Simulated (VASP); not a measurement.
Here is a VASP 6.6.1 calculation.

INCAR

```
PREC     = Accurate       # precision mode
ENCUT    = 600            # plane-wave cutoff, eV
EDIFF    = 1E-7           # SCF threshold, eV
ISMEAR   = 0              # smearing method
SIGMA    = 0.1            # smearing width, eV
LREAL    = False          # projectors in reciprocal space
LASPH    = True           # aspherical terms in the spheres
NELM     = 80             # most SCF steps
ALGO     = Normal         # electronic algorithm
ISIF     = 3              # what is computed and relaxed
LWAVE    = False          # write WAVECAR
LCHARG   = False          # write CHGCAR
GGA      = PE             # functional
IBRION   = 2              # ionic algorithm
NSW      = 90             # ionic steps
EDIFFG   = -0.04          # ionic threshold
```

KPOINTS

```
regular mesh
0
Gamma
  4 4 4
```

Contents of POSCAR:

```
Sr2TeO
1.0
    4.8045401900      0.0000000000      0.0000000000
    0.0000000000      4.8045401900      0.0000000000
    0.0000000000      0.0000000000      4.1830545700
Sr Te O
2 1 1
Direct
    0.5000000000      0.0000000000      0.0000000000
    0.0000000000      0.5000000000      0.0000000000
    0.5000000000      0.5000000000      0.5000000000
    0.0000000000      0.0000000000      0.0000000000
```

Potentials or basis: VASP PAW PBE potentials, release 64 (Sr_sv, Te, O).

The run is started by

```console
$ cat potpaw_PBE.64/Sr_sv/POTCAR potpaw_PBE.64/Te/POTCAR potpaw_PBE.64/O/POTCAR > POTCAR
$ mpirun -np 1 vasp_std > vasp.out
```

Question: Predict the relaxed cell.

Answer: a = 5.042 Å, b = 5.042 Å, c = 4.601 Å, α = 90.00°, β = 90.00°, γ = 90.00°.

Question: Predict the relaxed volume.

Answer: 29.25 Å³/atom.

Question: Predict the space group after relaxing (to 0.05 Å).

Answer: P4/mmm (No. 123).

Stress tensor (GPa, compression positive):
```
 0.04  0.00  0.00
 0.00  0.04  0.00
 0.00  0.00 -0.15
```

Caveat: the volume moved by over 15 % at a fixed basis, so the end points are rough.

Cost: the PBE cell relaxation behind this (4 atoms in its input) took 1.8 min (wall time) on one MPI rank of Intel Xeon 6975P-C (Granite Rapids). The host was shared with other jobs.
